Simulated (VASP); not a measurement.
# HPb in VASP: further runs, part 2 of 2

VASP 6.6.1.

## Step 3: Single point, PBE

This run uses another cell than the first one, of 95.10 Å³/atom, 1.013 times its volume.

File INCAR:

```
SYSTEM = HPb
PREC = Accurate
ENCUT = 520
EDIFF = 1E-6
ISMEAR = -1
SIGMA = 0.05
LREAL = .FALSE.
LASPH = .TRUE.
NELM = 100
ALGO = Normal
ISIF = 2
LWAVE = .FALSE.
LCHARG = .FALSE.
GGA = PE
NBANDS = 23
```

File KPOINTS:

```
Automatic mesh
0
G
  6 6 1
  0 0 0
```

File POSCAR:

```
HPb
1.0
    5.0770461332      0.0000000000      0.0000000000
   -2.5385230666      4.3968509275      0.0000000000
    0.0000000000      0.0000000000     17.0400000000
Pb H
2 2
Direct
    0.3333333333      0.6666666667      0.5224259926
    0.6666666667      0.3333333333      0.4775740074
    0.3333333333      0.6666666667      0.6292499231
    0.6666666667      0.3333333333      0.3707500769
```

Potentials or basis: VASP PAW PBE potentials, release 64 (Pb_d, H).

Started as:

```bash
$ cat potpaw_PBE.64/Pb_d/POTCAR potpaw_PBE.64/H/POTCAR > POTCAR
$ mpirun -np 1 vasp_std > vasp.out
```

OUTCAR:

```text
SYSTEM = HPb
   PREC = Accurate
   ENCUT = 520
   EDIFF = 1E-6
   ISMEAR = -1
   LREAL = .FALSE.
   LASPH = .TRUE.
   NELM = 100
   ISIF = 2
   GGA = PE

 ion  position               nearest neighbor table
   1  0.333  0.667  0.522-   3 1.82   2 3.03   2 3.03   2 3.03
   2  0.667  0.333  0.478-   4 1.82   1 3.03   1 3.03   1 3.03
   3  0.333  0.667  0.629-   1 1.82
   4  0.667  0.333  0.371-   2 1.82

  LATTYP: Found a hexagonal cell.
 ALAT       =     5.0770461332
 C/A-ratio  =     3.3562822856

  Lattice vectors:

 A1 = (   5.0770461332,   0.0000000000,   0.0000000000)
 A2 = (  -2.5385230666,   4.3968509275,   0.0000000000)
 A3 = (   0.0000000000,   0.0000000000,  17.0400000000)

Analysis of symmetry for initial positions (statically):
=====================================================================
 Subroutine PRICEL returns:
 Original cell was already a primitive cell.

 Routine SETGRP: Setting up the symmetry group for a
 hexagonal supercell.

 Subroutine GETGRP returns: Found 12 space group operations
 (whereof 12 operations were pure point group operations)
 out of a pool of 24 trial point group operations.

The static configuration has the point symmetry D_3d.

Analysis of symmetry for dynamics (positions and initial velocities):
=====================================================================
 Subroutine PRICEL returns:
 Original cell was already a primitive cell.

 Routine SETGRP: Setting up the symmetry group for a
 hexagonal supercell.

 Subroutine GETGRP returns: Found 12 space group operations
 (whereof 12 operations were pure point group operations)
 out of a pool of 24 trial point group operations.

The dynamic configuration has the point symmetry D_3d.

 Subroutine INISYM returns: Found 12 space group operations
 (whereof 12 operations are pure point group operations),
 and found     1 'primitive' translations

----------------------------------------------------------------------------------------

                                     Primitive cell

  volume of cell :     380.3842

  direct lattice vectors                    reciprocal lattice vectors
     5.077046133  0.000000000  0.000000000     0.196964923  0.113717751  0.000000000
    -2.538523067  4.396850928  0.000000000     0.000000000  0.227435502  0.000000000
     0.000000000  0.000000000 17.040000000     0.000000000  0.000000000  0.058685446

  length of vectors
     5.077046133  5.077046133 17.040000000     0.227435502  0.227435502  0.058685446

  position of ions in fractional coordinates (direct lattice)
     0.333333333  0.666666667  0.522425993
     0.666666667  0.333333333  0.477574007
     0.333333333  0.666666667  0.629249923
     0.666666667  0.333333333  0.370750077

  ion indices of the primitive-cell ions
   primitive index   ion index
                 1           1
                 2           2
                 3           3
                 4           4

----------------------------------------------------------------------------------------

 KPOINTS: Automatic mesh

Automatic generation of k-mesh.
 Grid dimensions read from file:
 generate k-points for:    6    6    1

 Generating k-lattice:

  Cartesian coordinates                     Fractional coordinates (reciprocal lattice)
     0.032827487  0.018952959  0.000000000     0.166666667 -0.000000000  0.000000000
     0.000000000  0.037905917  0.000000000     0.000000000  0.166666667  0.000000000
     0.000000000  0.000000000  0.058685446     0.000000000  0.000000000  1.000000000

  Length of vectors
     0.037905917  0.037905917  0.058685446

  Shift w.r.t. Gamma in fractional coordinates (k-lattice)
     0.000000000  0.000000000  0.000000000

 Subroutine IBZKPT returns following result:
 ===========================================

 Found      7 irreducible k-points:

 Following reciprocal coordinates:
            Coordinates               Weight
  0.000000  0.000000  0.000000      1.000000
  0.166667  0.000000  0.000000      6.000000
  0.333333 -0.000000  0.000000      6.000000
  0.500000 -0.000000  0.000000      3.000000
  0.166667  0.166667  0.000000      6.000000
  0.333333  0.166667  0.000000     12.000000
  0.333333  0.333333  0.000000      2.000000
   k-points           NKPTS =      7   k-points in BZ     NKDIM =      7   number of bands    NBANDS=     23
   number of dos      NEDOS =    301   number of ions     NIONS =      4
   total plane-waves  NPLWV = 204800
   dimension x,y,z NGX =    40 NGY =   40 NGZ =  128
   dimension x,y,z NGXF=    80 NGYF=   80 NGZF=  256
   ions per type =               2   2
   NGX,Y,Z   is equivalent  to a cutoff of  13.10, 13.10, 12.49 a.u.
   NGXF,Y,Z  is equivalent  to a cutoff of  26.20, 26.20, 24.98 a.u.
 SYSTEM =  HPb
   PREC   = accura    normal or accurate (medium, high low for compatibility)
   ISTART =      0    job   : 0-new  1-cont  2-samecut
   ICHARG =      2    charge: 1-file 2-atom 10-const
   ISPIN  =      1    spin polarized calculation?
   LNONCOLLINEAR =      F non collinear calculations
   LSORBIT =      F    spin-orbit coupling
   LASPH  =      T    aspherical Exc in radial PAW
   ENCUT  =  520.0 eV  38.22 Ry    6.18 a.u.   9.44  9.44 31.68*2*pi/ulx,y,z
   NELM   =    100;   NELMIN=  2; NELMDL= -5     # of ELM steps
   EDIFF  = 0.1E-05   stopping-criterion for ELM
   LREAL  =      F    real-space projection
   EDIFFG = 0.1E-04   stopping-criterion for IOM
   NSW    =      0    number of steps for IOM
   IBRION =     -1    ionic relax: 0-MD 1-quasi-New 2-CG
   NFREE  =      0    steps in history (QN), initial steepest desc. (CG)
   ISIF   =      2    stress and relaxation
   ISYM   =      2    0-nonsym 1-usesym 2-fastsym
   POTIM  = 0.5000    time-step for ionic-motion
   TEBEG  =    0.0;   TEEND  =   0.0 temperature during run
   PSTRESS=    0.0 pullay stress
   NELECT =      30.0000    total number of electrons
   NUPDOWN=      -1.0000    fix difference up-down
   EMIN   =  10.00;   EMAX   =-10.00  energy-range for DOS
   EFERMI =   0.00;   METHOD = LEGACY
   ISMEAR =    -1;   SIGMA  =   0.05  broadening in eV -4-tet -1-fermi 0-gaus
   EFERMI_NEDOS =   21; number of points for ismear=-14 and -15
   IALGO  =     38    algorithm
   IMIX   =      4    mixing-type and parameters
     AMIX     =   0.40;   BMIX     =  1.00
     AMIX_MAG =   1.60;   BMIX_MAG =  1.00
  volume/ion in A,a.u.               =      95.10       641.74
  Fermi-wavevector in a.u.,A,eV,Ry     =   0.702060  1.326702  6.706158  0.492889
  Thomas-Fermi vector in A             =   1.786657
   LORBIT       =      0    0 simple, 1 ext, 2 COOP (PROOUT), +10 PAW based schemes
   GGA     = PE    functional components
   LHFCALC =     F    Hartree Fock is set to
   AEXX    =    0.0000 exact exchange contribution
   IVDW    =     0    specifies the selected vdW correction
   LEPSILON=     F    determine dielectric tensor
   LRPA    =     F    only Hartree local field effects (RPA)
 non-spin polarized calculation
  energy-cutoff  :      520.00
  volume of cell :      380.38
 maximum number of plane-waves:     10283
 NGX is ok and might be reduce to    40
   NGX = 19   NGY = 19   NGZ = 63

 number of electron      30.0000000 magnetization

 Free energy of the ion-electron system (eV)
  ---------------------------------------------------
  ext. energy  EPLUGINS =         0.00000000
  ---------------------------------------------------
  free energy    TOTEN  =       -12.03433497 eV

  energy without entropy =      -12.03034794  energy(sigma->0) =      -12.03234145

 E-fermi :  -3.0252     XC(G=0):  -2.7557

 val. band max:       -3.0257919161   @ k =   0.0000   0.0000   0.0000
 cond. band min:      -2.3269782837   @ k =   0.1667   0.0000   0.0000
 fundamental gap:      0.6988136324
 Fermi energy:        -3.0251701770

 k-point     1 :       0.0000    0.0000    0.0000
  band No.  band energies     occupation
      1     -19.7557      2.00000
      2     -19.7557      2.00000
      3     -19.6319      2.00000
      4     -19.6257      2.00000
      5     -19.6257      2.00000
      6     -19.4700      2.00000
[... 15 lines left out ...]
     22       2.2542      0.00000
     23       3.1298      0.00000
[... 133 lines left out ...]
      1     -19.8926      2.00000
      2     -19.7232      2.00000
      3     -19.7232      2.00000
      4     -19.5151      2.00000
      5     -19.5120      2.00000
      6     -19.5120      2.00000
[... 15 lines left out ...]
     22       3.7239      0.00000
     23       3.7239      0.00000

------------------------ aborting loop because EDIFF is reached ----------------------------------------

  FORCE on cell =-STRESS in cart. coord.  units (eV):
  Direction    XX          YY          ZZ          XY          YZ          ZX
  --------------------------------------------------------------------------------------
  -------------------------------------------------------------------------------------
  Total       -0.2244903     -0.2244903     -0.0920835      0.0000000      0.0000000      0.0000000
  in kB       -0.9455525     -0.9455525     -0.3878555      0.0000000      0.0000000      0.0000000
  external PRESSURE =      -0.7596535 kB  Pullay stress =       0.0000000 kB

 VOLUME and BASIS-vectors are now :
 -----------------------------------------------------------------------------
  energy-cutoff  :      520.00
  volume of cell :      380.38
      direct lattice vectors                 reciprocal lattice vectors
     5.077046133  0.000000000  0.000000000     0.196964923  0.113717751  0.000000000
    -2.538523067  4.396850928  0.000000000     0.000000000  0.227435502  0.000000000
     0.000000000  0.000000000 17.040000000     0.000000000  0.000000000  0.058685446

 POSITION                                       TOTAL-FORCE (eV/Angst)
 -----------------------------------------------------------------------------------
     -0.00000      2.93123      8.90214         0.000000     -0.000000      0.063224
      2.53852      1.46562      8.13786        -0.000000     -0.000000     -0.063224
     -0.00000      2.93123     10.72242         0.000000      0.000000     -0.019846
      2.53852      1.46562      6.31758        -0.000000      0.000000      0.019846
 -----------------------------------------------------------------------------------
    total drift:                               -0.000000     -0.000000     -0.000000

  FREE ENERGIE OF THE ION-ELECTRON SYSTEM (eV)
  ---------------------------------------------------
  free  energy   TOTEN  =       -12.0343349663 eV

  energy  without entropy=      -12.0303479408  energy(sigma->0) =      -12.03234145
```

Run time: 63 s. Hardware: 1 thread of Intel Xeon Platinum 8488C (Sapphire Rapids), shared host; peak memory 0.45 GiB.

Results:

| Item | Value |
| --- | --- |
| Free energy | -12.0343 eV |
| Largest force | 0.063 eV/Å |
| Band gap on the k mesh | zero (filled and empty bands touch) |

Forces on the atoms (eV/Å):
```
Pb   0.000  0.000  0.063
Pb   0.000  0.000 -0.063
H    0.000  0.000 -0.020
H    0.000  0.000  0.020
```

Levels at points of the mesh, in eV from the Fermi level:
```
           k point  band 12  band 13  band 14  band 15  band 16  band 17  band 18  band 19
(0.00, 0.00, 0.00)    -6.18    -1.80    -1.35     0.00     0.00     3.35     3.35     3.63
(0.50, 0.00, 0.00)    -7.71    -2.54    -2.09    -1.05     0.83     3.48     4.12     5.45
```

Caveat: spin-orbit coupling is left out, which moves the levels of the heavy elements.

## Step 4: Single point, PBE, non-collinear spin, zero start, spin-orbit coupling

File INCAR:

```
PREC = Accurate
ENCUT = 520
EDIFF = 1E-6
ISMEAR = -1
SIGMA = 0.05
LREAL = False
LASPH = True
NELM = 150
ALGO = Normal
ISIF = 2
LWAVE = False
LCHARG = False
MAGMOM = 0 0 0 0 0 0 0 0 0 0 0 0
LORBIT = 11
LSORBIT = True
GGA_COMPAT = False
LORBMOM = True
GGA = PE
NBANDS = 44
```

File KPOINTS:

```
regular mesh
0
Gamma
  5 5 1
```

File POSCAR:

```
HPb
1.0
    5.0432883731      0.0000000000      0.0000000000
   -2.5216441865      4.3676158497      0.0000000000
    0.0000000000      0.0000000000     17.0400000000
Pb H
2 2
Direct
    0.3333333333      0.6666666667      0.5234944080
    0.6666666667      0.3333333333      0.4765055920
    0.3333333333      0.6666666667      0.6301319028
    0.6666666667      0.3333333333      0.3698680972
```

Potentials or basis: VASP PAW PBE potentials, release 64 (Pb_d, H).

Started as:

```bash
$ cat potpaw_PBE.64/Pb_d/POTCAR potpaw_PBE.64/H/POTCAR > POTCAR
$ mpirun -np 1 vasp_ncl > vasp.out
```

OUTCAR:

```text
PREC = Accurate
   ENCUT = 520
   EDIFF = 1E-6
   ISMEAR = -1
   LREAL = False
   LASPH = True
   NELM = 150
   ISIF = 2
   LORBIT = 11
   LSORBIT = True
   GGA = PE

 ion  position               nearest neighbor table
   1  0.333  0.667  0.523-   3 1.82   2 3.02   2 3.02   2 3.02
   2  0.667  0.333  0.477-   4 1.82   1 3.02   1 3.02   1 3.02
   3  0.333  0.667  0.630-   1 1.82
   4  0.667  0.333  0.370-   2 1.82

  LATTYP: Found a hexagonal cell.
 ALAT       =     5.0432883731
 C/A-ratio  =     3.3787479001

  Lattice vectors:

 A1 = (   5.0432883731,   0.0000000000,   0.0000000000)
[... 554 lines left out ...]
     0.0000000     0.0000000     0.0000000     0.0000000     0.0000000     0.0000000     0.0000000
     0.0000000     0.0000000     0.0000000     0.0000000     0.0000000     0.0000000     0.0000000
     0.0000000     0.0000000     0.0000000     0.0000000     0.0000000     0.0000000     0.0000000
     0.0000000     0.0000000     0.0000000     0.0000000     0.0000000     0.0000000     0.0000000
     0.0000000     0.0000000     0.0000000     0.0000000     0.0000000     0.0000000     0.0000000

 total charge

# of ion       s       p       d       tot
------------------------------------------
    1        1.281   0.978   9.810  12.069
    2        1.281   0.978   9.810  12.069
    3        0.495   0.008   0.000   0.503
    4        0.495   0.008   0.000   0.503
--------------------------------------------------
tot          3.551   1.971  19.620  25.143

 magnetization (x)

# of ion       s       p       d       tot
------------------------------------------
    1        0.000   0.000   0.000   0.000
    2        0.000   0.000   0.000   0.000
    3       -0.000   0.000   0.000  -0.000
    4       -0.000   0.000   0.000  -0.000
--------------------------------------------------
tot          0.000   0.000   0.000   0.000

 magnetization (y)

# of ion       s       p       d       tot
------------------------------------------
    1        0.000  -0.000  -0.000  -0.000
    2        0.000   0.000  -0.000   0.000
    3        0.000   0.000   0.000   0.000
    4       -0.000   0.000   0.000  -0.000
--------------------------------------------------
tot          0.000   0.000  -0.000   0.000

 magnetization (z)

# of ion       s       p       d       tot
------------------------------------------
    1        0.000   0.000   0.000   0.000
    2        0.000   0.000   0.000   0.000
    3        0.000   0.000   0.000   0.000
    4        0.000   0.000   0.000   0.000
--------------------------------------------------
tot          0.000   0.000   0.000   0.000
```

stdout:

```text
POSCAR found type information on POSCAR PbH
 POSCAR found :  2 types and       4 ions
 scaLAPACK will be used
 LDA part: xc-table for (Slater+PW92), standard interpolation
 POSCAR, INCAR and KPOINTS ok, starting setup
 FFT: planning ... GRIDC
 FFT: planning ... GRID_SOFT
 FFT: planning ... GRID
 WAVECAR not read
 entering main loop
```

Run time: 5.3 min. Hardware: 1 thread of Intel Xeon Platinum 8488C (Sapphire Rapids), shared host; peak memory 1.2 GiB.

What came out:

```yaml
Free_energy: -13.1319 eV
Largest_force: 0.053 eV/Å
Net_moment: 0.00 μB per cell
Valence_electrons_inside_the_program's_atomic_spheres: Pb 12.07; H 0.50
```

Forces on the atoms (eV/Å):
```
Pb   0.000  0.000  0.025
Pb   0.000  0.000 -0.025
H    0.000  0.000 -0.053
H    0.000  0.000  0.053
```

Moments on the atoms (μB; x, y, z):
```
Pb  0.00 0.00 0.00
Pb  0.00 0.00 0.00
H   0.00 0.00 0.00
H   0.00 0.00 0.00
```

## Step 5: Summary

```csv
spin,cell,k mesh,gap on the mesh (eV),largest force (eV/Å)
off,"a = 5.043, b = 5.043, c = 17.040 Å, angles 90.0, 90.0, 120.0°, 4 atoms",6 × 6 × 1,none,0.01
off,"a = 5.077, b = 5.077, c = 17.040 Å, angles 90.0, 90.0, 120.0°, 4 atoms",6 × 6 × 1,none,0.06
"non-collinear, zero start, SOC","a = 5.043, b = 5.043, c = 17.040 Å, angles 90.0, 90.0, 120.0°, 4 atoms",5 × 5 × 1,-,0.05
```

Alike in all rows: task single point; level PBE; potentials or basis VASP PAW PBE potentials, release 64 (Pb_d, H); cutoff (eV) 520; smearing fermi-dirac 0.05 eV.

Caveats: spin-orbit coupling is left out, which moves the levels of the heavy elements (some runs).

Total energies depend on the potentials used, so only differences within one code and one set of settings carry meaning.
